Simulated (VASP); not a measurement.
Given:

```
CELL_PARAMETERS angstrom
      4.68626     0.00000     0.00000
      0.00000     4.68626     0.00000
      0.00000     0.00000     3.18466
ATOMIC_POSITIONS crystal
  Mn 0.00000 0.00000 0.00000
  Mn 0.50000 0.50000 0.50000
  F  0.30141 0.30141 0.00000
  F  0.80141 0.19859 0.50000
  F  0.19859 0.80141 0.50000
  F  0.69859 0.69859 0.00000
```
Starting moments (μB, in the order of the record's atoms Mn Mn F F F F): 4.4 -4.4 0.0 0.0 0.0 0.0.

Computed with LDA (Ceperley-Alder, Perdew-Zunger), VASP's LDA PAW potentials (set 64) (plane waves; VASP). Run with 620 eV cut-off, 5×5×7 Γ-centred mesh, Gaussian smearing of 0.050 eV, potentials Mn_pv F.

The starting cell is already compressed, at a calculated pressure of about 5 GPa. Energy and stress use the plane-wave basis of the starting cell.

The ions, cell shape and volume at an external pressure of 10.0 GPa are relaxed. Predict the relaxed structure.

```
CELL_PARAMETERS angstrom
      4.62821     0.00000     0.00000
      0.00000     4.62821     0.00000
      0.00000     0.00000     3.15310
ATOMIC_POSITIONS crystal
  Mn 0.00000 0.00000 0.00000
  Mn 0.50000 0.50000 0.50000
  F  0.30118 0.30118 0.00000
  F  0.80118 0.19882 0.50000
  F  0.19882 0.80118 0.50000
  F  0.69882 0.69882 0.00000
```
Space group P4_2/mnm (136), at a tolerance of 0.03 Å. The cell ends with 0.00 μB, on the sites 4.38 -4.38 -0.03 0.03 0.03 -0.03 μB.

How do energy and volume change from the first to the last step?

The energy (σ→0) changes by +18.3 meV/atom and the volume by -3.4 %, in 5 ionic steps.

The compound is MnF2 in the rutile structure. This run relaxes it under an external pressure of 10 GPa. Symmetry was kept, so distortions that lower it aren't found.
